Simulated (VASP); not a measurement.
Input:

```xyz
5
Lattice="5.1330 0.0000 0.0000 -2.5665 4.4453 0.0000 0.0000 0.0000 5.2165" Properties=species:S:1:pos:R:3 pbc="T T T"
K      0.0000     2.9635     4.0591
K      2.5665     1.4818     1.1575
Pt     0.0000     0.0000     2.6083
C      0.0000     0.0000     4.5836
C      0.0000     0.0000     0.6329
```

The numbers are results of r2SCAN meta-GGA with spin-orbit coupling, VASP's PBE PAW potentials (set 64) (plane waves; VASP 6.6.1), not measurements. Run with 520 eV cut-off, 5×5×4 Γ-centred mesh, Gaussian smearing of 0.050 eV, potentials K_sv Pt C.

Q: Which forces act on the atoms, in eV/Å?

A: 
| atom | Fx | Fy | Fz |
|---|---|---|---|
| K1 | 0.000 | 0.000 | -0.002 |
| K2 | 0.000 | 0.000 | 0.002 |
| Pt3 | 0.000 | 0.000 | 0.000 |
| C4 | 0.000 | 0.000 | -0.067 |
| C5 | 0.000 | 0.000 | 0.067 |

Q: Give the stress tensor in GPa (positive for a compressed cell).

A: 
```
-0.08   0.00   0.00
 0.00  -0.08   0.00
 0.00   0.00  -0.36
```
The pressure is its mean diagonal, -0.17 GPa.

The structure comes from a computed database's K2PtC2 entry (P-3m1); how it stands against other phases isn't given here. It was relaxed first.
